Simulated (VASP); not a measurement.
OSZICAR of a VASP run on Ge:

**OSZICAR**
```
       N       E                     dE             d eps       ncg     rms           ort
SDA:   1    -0.117546079597E+01   -0.11755E+01    0.00000E+00    12   0.296E+00   0.000E+00
SDA:   2    -0.119268030602E+01   -0.17220E-01   -0.10037E+00    12   0.189E+01  -0.711E+00
SDA:   3    -0.159503343340E+01   -0.40235E+00   -0.25198E+00    12   0.370E+00  -0.682E+00
CGA:   4    -0.163319983935E+01   -0.38166E-01   -0.38567E-01    12   0.252E-01  -0.199E-02
CGA:   5    -0.163971329271E+01   -0.65135E-02   -0.65139E-02    12   0.606E-02  -0.949E-05
CGA:   6    -0.164086199891E+01   -0.11487E-02   -0.11487E-02    12   0.195E-02   0.412E-06
CGA:   7    -0.164134300317E+01   -0.48100E-03   -0.48079E-03    12   0.324E-03   0.455E-05
CGA:   8    -0.164142910284E+01   -0.86100E-04   -0.86063E-04    12   0.161E-03   0.495E-06
CGA:   9    -0.164146645095E+01   -0.37348E-04   -0.37322E-04    12   0.407E-04   0.123E-05
CGA:  10    -0.164147536976E+01   -0.89188E-05   -0.89181E-05    12   0.116E-04   0.164E-06
CGA:  11    -0.164147831489E+01   -0.29451E-05   -0.29578E-05    12   0.484E-05  -0.325E-06
CGA:  12    -0.164147941221E+01   -0.10973E-05   -0.10985E-05    12   0.186E-05  -0.711E-07
CGA:  13    -0.164147979994E+01   -0.38773E-06   -0.38765E-06    12   0.863E-06  -0.221E-07
   1 F= -.16414798E+01 E0= -.16414798E+01  d E =-.149526E-44  mag=     2.0000
```

**Question.** Which electronic solver shows in the log?

**Answer.** It is steepest descent (the opening step of the all-band solvers) and then all-band conjugate gradients (ALGO = All or Conjugate). The INCAR had ALGO = All.

**Question.** How was spin treated?

**Answer.** Collinear spin (ISPIN = 2): the summary line carries one mag value, 2.00 μB in the cell.

**Question.** Can the final energy be trusted as converged?

**Answer.** The calculation finished and met its thresholds. It stopped with EDIFF = 1E-6, NELM = 200 (HSE06 screened hybrid, plane waves, VASP's PBE PAW potentials (set 64)). That alone doesn't show that the atom's orbital occupation is the lowest one.

The cell is a free atom in a box. The total moment is imposed (NUPDOWN = 2), which is the triplet that Hund's rule gives for the 4p² shell of Ge.
